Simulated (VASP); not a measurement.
## Interstitial N in Co

How easily does interstitial N form in Co? The host is relaxed first, then a supercell is run with and without the defect.

Calculated with VASP 6.6.1; PBEsol, spin-polarised from a ferromagnetic start; plane waves and PAW (Co), in the first sound run; inputs show where later runs differ.

Most raw output is cut from this account.

**1. The host crystal**

The structure is hexagonal, space group P6_3/mmc (No. 194). The conventional cell has a = 2.453 Å, b = 2.453 Å, c = 3.959 Å, α = 90.00°, β = 90.00°, γ = 120.00°. Nearest to Co lie 12 Co at 2.43 to 2.45 Å.

Coordinates:

```cif
data_structure
_symmetry_space_group_name_H-M 'P 1'
_symmetry_Int_Tables_number 1
_cell_length_a 2.4532
_cell_length_b 2.4532
_cell_length_c 3.9593
_cell_angle_alpha 90.000
_cell_angle_beta 90.000
_cell_angle_gamma 120.000
_cell_volume 20.64
loop_
_atom_site_label
_atom_site_type_symbol
_atom_site_fract_x
_atom_site_fract_y
_atom_site_fract_z
_atom_site_occupancy
Co1 Co 0.00000 0.00000 0.00000 1
Co2 Co 0.33333 0.66667 0.50000 1
```

**2. Relax the host again, on a new basis**

The volume changed by more than 5 %, so the plane waves of the start no longer fit; a second relaxation removes that error.

File INCAR:

```
SYSTEM = Co
PREC = Accurate
ENCUT = 400
EDIFF = 1E-06
NELM = 120
ISMEAR = 1
SIGMA = 0.15
LREAL = .FALSE.
ALGO = Normal
GGA = PS
NBANDS = 19
ISPIN = 2
MAGMOM = 2 2
LASPH = .TRUE.
LMAXMIX = 4
LORBIT = 11
LWAVE = .FALSE.
LCHARG = .FALSE.
KPAR = 8
IBRION = 2
NSW = 30
ISIF = 3
EDIFFG = -0.02
POTIM = 0.4
```

File POSCAR:

```
Co
1.0
    2.4532079159      0.0000000000      0.0000000000
   -1.2266039580      2.1245403759      0.0000000000
    0.0000000000      0.0000000000      3.9593264994
Co
2
Direct
    0.0000000000      0.0000000000      0.0000000000
    0.3333333333      0.6666666667      0.5000000000
```

File KPOINTS:

```
Automatic mesh
0
Gamma
15 15 8
0 0 0
```

The projector-augmented-wave data sets are Co (PBE family, release 64).

Launch:

```sh
> mpirun -np 8 vasp_std
```

It took 14 s on 8 MPI ranks of Intel Xeon Platinum 8488C (Sapphire Rapids), shared host; peak memory 1.3 GiB.

The magnetic state follows from one typed start and may not be the lowest. The PAW data sets were made with PBE, which is usual practice but a small mismatch for other functionals. The run keeps the 24 symmetry operations of its start, so it cannot find a distortion of lower symmetry.

Little changed from the start: no atom moved by 0.005 Å and no cell edge by 0.1 %.

Numbers from this step:

```
electronic cycles                                 : 13
electrons                                         : 18
free energy (TOTEN)                               : -15.48 eV
energy at zero smearing                           : -15.48 eV
Fermi energy                                      : 10.79 eV
moment of the cell, from the last line of the log : 3.164 μB
metallic                                          : yes
```

Spin moment in the PAW sphere by atom:

```
atom  spin moment in the PAW sphere (μB)
 Co1                                1.59
 Co2                                1.59
```

The start already met the threshold, so nothing moved.

**3. The supercell without the defect**

System of this step: Co. Symmetry: P6_3/mmc, No. 194, hexagonal system. Conventional cell: a = 2.453 Å, b = 2.453 Å, c = 3.959 Å, α = 90.00°, β = 90.00°, γ = 120.00°. Co has 12 Co at 2.43 to 2.45 Å nearest.

The same cell, mesh and cutoff without the defect give the energy to subtract and, in a gapped host, the band edges to count from, so that most errors cancel.

File INCAR:

```
SYSTEM = Co
PREC = Normal
ENCUT = 400
EDIFF = 1E-05
NELM = 120
ISMEAR = 1
SIGMA = 0.2
LREAL = Auto
ALGO = Fast
GGA = PS
NBANDS = 234
ISPIN = 2
MAGMOM = 2 2 2 2 2 2 2 2 2 2 2 2 2 2 2 2 2 2 2 2 2 2 2 2 2 2 2 2 2 2 2 2 2 2 2 2
LASPH = .TRUE.
LMAXMIX = 4
LORBIT = 11
LWAVE = .FALSE.
LCHARG = .FALSE.
KPAR = 4
NCORE = 2
```

File POSCAR:

```
Co
1.0
    7.3596237477      0.0000000000      0.0000000000
   -3.6798118740      6.3736211277      0.0000000000
    0.0000000000      0.0000000000      7.9186529988
Co
36
Direct
    0.0000000000      0.0000000000      0.0000000000
    0.0000000000      0.0000000000      0.5000000000
    0.0000000000      0.3333333333      0.0000000000
    0.0000000000      0.3333333333      0.5000000000
    0.0000000000      0.6666666667      0.0000000000
    0.0000000000      0.6666666667      0.5000000000
    0.3333333333      0.0000000000      0.0000000000
    0.3333333333      0.0000000000      0.5000000000
    0.3333333333      0.3333333333      0.0000000000
    0.3333333333      0.3333333333      0.5000000000
    0.3333333333      0.6666666667      0.0000000000
    0.3333333333      0.6666666667      0.5000000000
    0.6666666667      0.0000000000      0.0000000000
    0.6666666667      0.0000000000      0.5000000000
    0.6666666667      0.3333333333      0.0000000000
    0.6666666667      0.3333333333      0.5000000000
    0.6666666667      0.6666666667      0.0000000000
    0.6666666667      0.6666666667      0.5000000000
    0.1111111111      0.2222222222      0.2500000000
    0.1111111111      0.2222222222      0.7500000000
    0.1111111111      0.5555555556      0.2500000000
    0.1111111111      0.5555555556      0.7500000000
    0.1111111111      0.8888888889      0.2500000000
    0.1111111111      0.8888888889      0.7500000000
    0.4444444444      0.2222222222      0.2500000000
    0.4444444444      0.2222222222      0.7500000000
    0.4444444444      0.5555555556      0.2500000000
    0.4444444444      0.5555555556      0.7500000000
    0.4444444444      0.8888888889      0.2500000000
    0.4444444444      0.8888888889      0.7500000000
    0.7777777778      0.2222222222      0.2500000000
    0.7777777778      0.2222222222      0.7500000000
    0.7777777778      0.5555555556      0.2500000000
    0.7777777778      0.5555555556      0.7500000000
    0.7777777778      0.8888888889      0.2500000000
    0.7777777778      0.8888888889      0.7500000000
```

File KPOINTS:

```
Automatic mesh
0
Gamma
5 5 4
0 0 0
```

Launch:

```sh
> mpirun -np 8 vasp_std
```

The job ended after 6.3 min (8 MPI ranks; peak memory 4.8 GiB).

This step gave:

```
electronic cycles                                 : 16
electrons                                         : 324
free energy (TOTEN)                               : -278.5745 eV
energy at zero smearing                           : -278.5844 eV
moment of the cell, from the last line of the log : 57.00 μB
```

Spin moment in the PAW sphere by element, in μB:

```
element  atoms  mean  spread (r.m.s.)  least  largest
     Co     36  1.59             0.00   1.59     1.59
```

The atoms farthest from the mean of their element:

```csv
atom,"x, y, z (Å)",spin moment in the PAW sphere (μB)
Co1,"0.00, 0.00, 0.00",1.59
Co21,"-1.23, 3.54, 1.98",1.59
Co22,"-1.23, 3.54, 5.94",1.59
Co23,"-2.45, 5.67, 1.98",1.59
Co24,"-2.45, 5.67, 5.94",1.59
Co25,"2.45, 1.42, 1.98",1.59
Co26,"2.45, 1.42, 5.94",1.59
Co20,"0.00, 1.42, 5.94",1.59
```

The host is treated as a metal, as its relaxation found a gap under 0.3 eV or none, and only the neutral defect is run.

**4. Relaxing the atoms**

This step: PBEsol; plane waves and PAW (N) (VASP 6.6.1).

System of this step: N2. The cell holds 2 atoms: 2 N. Its edges and angles: a = 11.000 Å, b = 11.500 Å, c = 14.000 Å, α = 90.0°, β = 90.0°, γ = 90.0°. Vacuum lies along a, b and c.

The reference for N is the N2 molecule, relaxed in a box at the cutoff of the large cell.

File INCAR:

```
SYSTEM = N
PREC = Normal
ENCUT = 400
EDIFF = 1E-05
NELM = 120
ISMEAR = 0
SIGMA = 0.01
LREAL = Auto
ALGO = Fast
GGA = PS
NBANDS = 11
LORBIT = 11
LWAVE = .FALSE.
LCHARG = .FALSE.
NCORE = 8
LASPH = .TRUE.
IBRION = 2
NSW = 20
ISIF = 2
EDIFFG = -0.03
POTIM = 0.4
MAXMIX = 40
ISYM = 0
```

File POSCAR:

```
N
1.0
   11.0000000000      0.0000000000      0.0000000000
    0.0000000000     11.5000000000      0.0000000000
    0.0000000000      0.0000000000     14.0000000000
N
2
Direct
    0.5000000000      0.5000000000      0.4607142900
    0.5000000000      0.5000000000      0.5392857100
```

File KPOINTS:

```
Automatic mesh
0
Gamma
1 1 1
0 0 0
```

PAW data sets: N (PBE family, release 64).

Launch:

```sh
> mpirun -np 8 vasp_gam
```

Run time: 14 s. Hardware: 8 MPI ranks; peak memory 1.3 GiB; 1.7 min of CPU time.

The steps of the relaxation:

```csv
step,energy less that of the first step (eV),largest force (eV/Å)
1,0.0000,2.5480
2,1.5912,14.0802
3,-0.0195,0.2210
4,-0.0196,0.0111
```

Final coordinates:

```xyz
2
Lattice="11.0000 0.0000 0.0000 0.0000 11.5000 0.0000 0.0000 0.0000 14.0000" Properties=species:S:1:pos:R:3
N     5.5000    5.7500    6.4421
N     5.5000    5.7500    7.5579
```

Numbers from this step:

- electronic cycles: 43
- electrons: 10
- free energy (TOTEN): -17.03 eV
- gap between the highest filled and lowest empty level: 7.996 eV

The run ended after 4 ionic steps, 0.020 eV below its first step, once the forces on the free atoms met EDIFFG = -0.03.

Energy at zero smearing: -17.03300 eV.

**5. The defect cell**

This step: PBEsol, spin-polarised from a ferromagnetic start; plane waves and PAW (Co, N) (VASP 6.6.1).

System of this step: Co36N. The cell holds 37 atoms: 36 Co and 1 N. Cell: a = 7.360 Å, b = 7.360 Å, c = 7.919 Å, α = 90.0°, β = 90.0°, γ = 120.0°. It derives from Co. Nearest the centre at fractional (0.222, 0.111, 0.125): N37 at 0.00 Å, Co1 at 1.73 Å, Co23 at 1.73 Å, Co19 at 1.73 Å, Co9 at 1.73 Å, Co7 at 1.73 Å, Co25 at 1.73 Å, Co35 at 3.00 Å.

The host is treated as a metal, since its gap is under 0.3 eV or closed. The run keeps 12 symmetry operations, which cuts the number of k-points but bars distortions that break them. The atoms relax at the host's fixed cell.

File INCAR:

```
SYSTEM = Co36N
PREC = Normal
ENCUT = 400
EDIFF = 1E-05
NELM = 120
ISMEAR = 1
SIGMA = 0.2
LREAL = Auto
ALGO = Fast
GGA = PS
NBANDS = 234
ISPIN = 2
MAGMOM = 2 2 2 2 2 2 2 2 2 2 2 2 2 2 2 2 2 2 2 2 2 2 2 2 2 2 2 2 2 2 2 2 2 2 2 2 0
LASPH = .TRUE.
LMAXMIX = 4
LORBIT = 11
LWAVE = .FALSE.
LCHARG = .TRUE.
KPAR = 4
NCORE = 2
IBRION = 2
NSW = 50
ISIF = 2
EDIFFG = -0.03
POTIM = 0.4
MAXMIX = 40
ISYM = 2
```

File POSCAR:

```
Co36N
1.0
    7.3596237477      0.0000000000      0.0000000000
   -3.6798118740      6.3736211277      0.0000000000
    0.0000000000      0.0000000000      7.9186529988
Co N
36 1
Direct
    0.0000000000      0.0000000000      0.0000000000
    0.0000000000      0.0000000000      0.5000000000
    0.0000000000      0.3333333300      0.0000000000
    0.0000000000      0.3333333300      0.5000000000
    0.0000000000      0.6666666700      0.0000000000
    0.0000000000      0.6666666700      0.5000000000
    0.3333333300      0.0000000000      0.0000000000
    0.3333333300      0.0000000000      0.5000000000
    0.3333333300      0.3333333300      0.0000000000
    0.3333333300      0.3333333300      0.5000000000
    0.3333333300      0.6666666700      0.0000000000
    0.3333333300      0.6666666700      0.5000000000
    0.6666666700      0.0000000000      0.0000000000
    0.6666666700      0.0000000000      0.5000000000
    0.6666666700      0.3333333300      0.0000000000
    0.6666666700      0.3333333300      0.5000000000
    0.6666666700      0.6666666700      0.0000000000
    0.6666666700      0.6666666700      0.5000000000
    0.1111111100      0.2222222200      0.2500000000
    0.1111111100      0.2222222200      0.7500000000
    0.1111111100      0.5555555600      0.2500000000
    0.1111111100      0.5555555600      0.7500000000
    0.1111111100      0.8888888900      0.2500000000
    0.1111111100      0.8888888900      0.7500000000
    0.4444444400      0.2222222200      0.2500000000
    0.4444444400      0.2222222200      0.7500000000
    0.4444444400      0.5555555600      0.2500000000
    0.4444444400      0.5555555600      0.7500000000
    0.4444444400      0.8888888900      0.2500000000
    0.4444444400      0.8888888900      0.7500000000
    0.7777777800      0.2222222200      0.2500000000
    0.7777777800      0.2222222200      0.7500000000
    0.7777777800      0.5555555600      0.2500000000
    0.7777777800      0.5555555600      0.7500000000
    0.7777777800      0.8888888900      0.2500000000
    0.7777777800      0.8888888900      0.7500000000
    0.2222222200      0.1111111100      0.1250000000
```

File KPOINTS:

```
Automatic mesh
0
Gamma
5 5 4
0 0 0
```

The projector-augmented-wave data sets are Co and N (PBE family, release 64).

Launch:

```sh
> mpirun -np 8 vasp_std
```

Run time: 30 min. Hardware: 8 MPI ranks; peak memory 5.5 GiB.

The run keeps the 12 symmetry operations of its start, so it cannot find a distortion of lower symmetry.

Relaxation path:

```
step  energy less that of the first step (eV)  largest force (eV/Å)
   1                                   0.0000                2.9842
   2                                  -0.6880                0.8600
   3                                  -0.7556                0.3081
   4                                  -0.7558                0.3029
   5                                  -0.7884                0.1209
   6                                  -0.7940                0.0470
   7                                  -0.7940                0.0477
   8                                  -0.7954                0.0221
```

The atoms that moved most (Å):

```
atom      dx      dy      dz  length
 Co7   0.061  -0.035  -0.051   0.087
Co19  -0.061   0.035   0.051   0.087
 Co1  -0.061  -0.035  -0.051   0.087
Co25   0.061   0.035   0.051   0.087
Co23   0.000  -0.071   0.051   0.087
 Co9   0.000   0.071  -0.051   0.087
 Co3  -0.027   0.016  -0.012   0.034
Co29   0.027  -0.016   0.012   0.034
```

Final coordinates:

```xyz
37
Lattice="7.3596 0.0000 0.0000 -3.6798 6.3736 0.0000 0.0000 0.0000 7.9187" Properties=species:S:1:pos:R:3 pbc="T T T"
Co   -0.0612   -0.0354   -0.0513
Co   -0.0114   -0.0066    3.9744
Co   -1.2540    2.1403   -0.0116
Co   -1.2388    2.1316    3.9730
Co   -2.4532    4.2175   -0.0116
Co   -2.4532    4.2351    3.9730
Co    2.5145   -0.0354   -0.0513
Co    2.4646   -0.0066    3.9744
Co    1.2266    2.1953   -0.0513
Co    1.2266    2.1377    3.9744
Co    0.0052    4.2521   -0.0011
Co   -0.0006    4.2488    3.9611
Co    4.9064   -0.0060   -0.0011
Co    4.9064    0.0007    3.9611
Co    3.7072    2.1403   -0.0116
Co    3.6920    2.1316    3.9730
Co    2.4480    4.2521   -0.0011
Co    2.4538    4.2488    3.9611
Co   -0.0612    1.4517    2.0310
Co   -0.0114    1.4230    5.9239
Co   -1.2318    3.5379    1.9807
Co   -1.2260    3.5412    5.9372
Co   -2.4532    5.5947    2.0310
Co   -2.4532    5.6522    5.9239
Co    2.5145    1.4517    2.0310
Co    2.4646    1.4230    5.9239
Co    1.2266    3.5725    1.9912
Co    1.2266    3.5549    5.9253
Co    0.0273    5.6497    1.9912
Co    0.0121    5.6584    5.9253
Co    4.9064    1.4224    1.9807
Co    4.9064    1.4157    5.9372
Co    3.6850    3.5379    1.9807
Co    3.6792    3.5412    5.9372
Co    2.4259    5.6497    1.9912
Co    2.4411    5.6584    5.9253
N     1.2266    0.7082    0.9898
```

Numbers from this step:

```yaml
electronic_cycles: 66
electrons: 329
free_energy_toten: -287.0159 eV
energy_at_zero_smearing: -287.0211 eV
fermi_energy: 11.05 eV
moment_of_the_cell_from_the_last_line_of_the_log: 54.11 μB
```

Spin moment in the PAW sphere by element, in μB:

```
element  atoms   mean  spread (r.m.s.)  least  largest
     Co     36   1.51             0.15   1.18     1.61
      N      1  -0.04             0.00  -0.04    -0.04
```

The atoms nearest the centre:

```
atom  distance (Å)  spin moment in the PAW sphere (μB)
 N37          0.00                               -0.04
 Co1          1.82                                1.18
Co23          1.82                                1.18
Co19          1.82                                1.18
 Co9          1.82                                1.18
 Co7          1.82                                1.18
Co25          1.82                                1.18
Co35          3.03                                1.61
 Co5          3.03                                1.61
 Co3          3.03                                1.61
Co29          3.03                                1.61
Co27          3.03                                1.61
Co15          3.03                                1.61
 Co2          3.31                                1.59
```

Spin density in the ac plane at fractional y = 0.111, through the centre, with atoms of N within 0.45 Å of it.

Values in e/Å³, 12 rows by 16 columns, each cell a mean:
```
 0.06  0.06  0.01 -0.01  0.00  0.03  0.08  0.03 -0.01 -0.01  0.02  0.11  0.07  0.00 -0.02  0.00
 0.00  0.00 -0.01 -0.01 -0.01  0.00  0.00 -0.01 -0.02 -0.02 -0.01  0.00  0.00 -0.01 -0.02 -0.01
 0.15  0.17  0.03 -0.02 -0.01  0.08  0.20  0.08 -0.01 -0.01  0.04  0.19  0.13  0.00 -0.02  0.01
 0.09  0.11  0.02 -0.02 -0.01  0.05  0.12  0.05 -0.01 -0.02  0.02  0.11  0.08  0.00 -0.02  0.00
 0.00  0.00 -0.01 -0.02 -0.02 -0.01  0.00 -0.01 -0.02 -0.02 -0.01  0.00  0.00 -0.01 -0.02 -0.01
 0.16  0.17  0.02 -0.02 -0.01  0.09  0.20  0.07 -0.01 -0.01  0.04  0.19  0.12  0.00 -0.02  0.01
 0.09  0.10  0.01 -0.02 -0.01  0.05  0.12  0.04 -0.01 -0.01  0.02  0.12  0.07  0.00 -0.02  0.00
 0.00  0.00 -0.01 -0.01 -0.01 -0.01  0.00 -0.01 -0.02 -0.02 -0.01  0.00  0.00 -0.01 -0.02 -0.01
 0.10  0.11  0.02 -0.01  0.00  0.05  0.13  0.06 -0.01 -0.01  0.04  0.18  0.13  0.00 -0.02  0.00
 0.05  0.06  0.00 -0.03 -0.02  0.02  0.07  0.03 -0.01 -0.01  0.02  0.11  0.07  0.00 -0.02  0.00
 0.00  0.00 -0.01 -0.04 -0.03 -0.01  0.00 -0.01 -0.01 -0.02 -0.01  0.00  0.00 -0.01 -0.02 -0.01
 0.10  0.09  0.01 -0.02 -0.01  0.04  0.12  0.04 -0.01 -0.01  0.04  0.18  0.12  0.00 -0.02  0.00
```
Columns run along a (7.4 Å), rows up along c (7.9 Å). Atoms in or near the plane, at fractional coordinates: N at (0.22, 0.13).

Valence density in the ac plane at fractional y = 0.111, through the centre, with atoms of N within 0.45 Å of it. It is the smooth field of the valence electrons, not physical close to the nuclei.

Ten even steps from '_' (0.2 e/Å³) to '@' (3.4 e/Å³), each cell a mean:
```
..::..________..::..________..::..________
__________________________________________
__________________________________________
__________________________________________
..::..________..::..________..::..________
::--::________::--::________::--::________
......________......________......________
__________________________________________
__________________________________________
......________......________......________
::--..________::--::________::--::________
..::..________..::..________..::..________
__________________________________________
__________________________________________
________________..________________________
..::..________..::..________..::..________
::::............::..________::--::________
__....::++++::....__________......________
____..++@@@@++..__________________________
____..++@@@@++..__________________________
__....::++==::....__________......________
::::............::..________::--::________
```
Columns run along a (7.4 Å), rows up along c (7.9 Å). Atoms in or near the plane, at fractional coordinates: N at (0.22, 0.13).

The run ended after 8 ionic steps, 0.795 eV below its first step, once the forces on the free atoms met EDIFFG = -0.03.

N is held at its start by the symmetry kept, and its nearest atoms are 6 Co at 1.82 Å.

**6. Formation energies**

This step: point defect, PBEsol; plane waves and PAW (VASP 6.6.1).

Derived from the runs above.

Numbers from this step:

* formation energy of the neutral defect: 0.07977 eV

Formation energy:

```
formation energy (eV)  largest move (Å)
              0.07977           0.08738
```

E_f is E(defect cell) less E(perfect cell), corrected for the atoms exchanged with their references.

References, in eV an atom: N -8.517 (N2 molecule) and Co -7.738 (the host). They were run at the supercell's cutoff and functional, without U, and count both elements from their own phases.

**7. Results**

* formation energy at charge 0: 0.080 eV

In words: Interstitial N costs 0.08 eV at the one site run, which need not be the lowest, with every exchanged atom at the energy of its element. N is held at its start by the symmetry kept, and its nearest atoms are 6 Co at 1.82 Å. With metallic smearing the value can move by tenths of an eV with the k mesh. The supercell of 36 atoms is small, so interactions between images remain.

[Lines on the potential files, build, host, timing and source positions are cut from VASP's logs without a mark.]

[Logs are printed without paths, hosts, clocks, repeated set-up lines and the standing remarks that a program may print on its own settings, such as how far it seeks lower states.]

[Hosts, paths, dates, database ids (printed as entryN), source tags and the programs' standing remarks are cut or masked in the printed files.]

[Runs that stopped without an error message from VASP are left out.]

[In band tables of VASP the shares of atoms and orbitals are scaled to a sum of 1 inside the atoms' spheres.]
